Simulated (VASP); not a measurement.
Input:

```
CELL_PARAMETERS angstrom
     -1.58795     1.58795     1.58795
      1.58795    -1.58795     1.58795
      1.58795     1.58795    -1.58795
ATOMIC_POSITIONS crystal
  Na 0.00000 0.00000 0.00000
```

These are PBEsol GGA, VASP's PBE PAW potentials (set 64) (plane waves; VASP) values and carry that method's errors. Run with 500 eV cut-off, 16×16×16 Γ-centred mesh, first-order Methfessel-Paxton smearing of 0.10 eV, potentials Na_pv.

Q: The ions, cell shape and volume at an external pressure of 30.0 GPa are relaxed. What does this cell relax into?

A: 
```
CELL_PARAMETERS angstrom
     -1.58721     1.58721     1.58721
      1.58721    -1.58721     1.58721
      1.58721     1.58721    -1.58721
ATOMIC_POSITIONS crystal
  Na 0.00000 0.00000 0.00000
```
Space group Im-3m (229), at a tolerance of 0.03 Å.

The compound is Na in the bcc structure. This run relaxes it under an external pressure of 30 GPa. The starting cell was already compressed to about 29.7 GPa, so the small change isn't sodium's compression from ambient pressure. Symmetry was kept, so distortions that lower it aren't found.
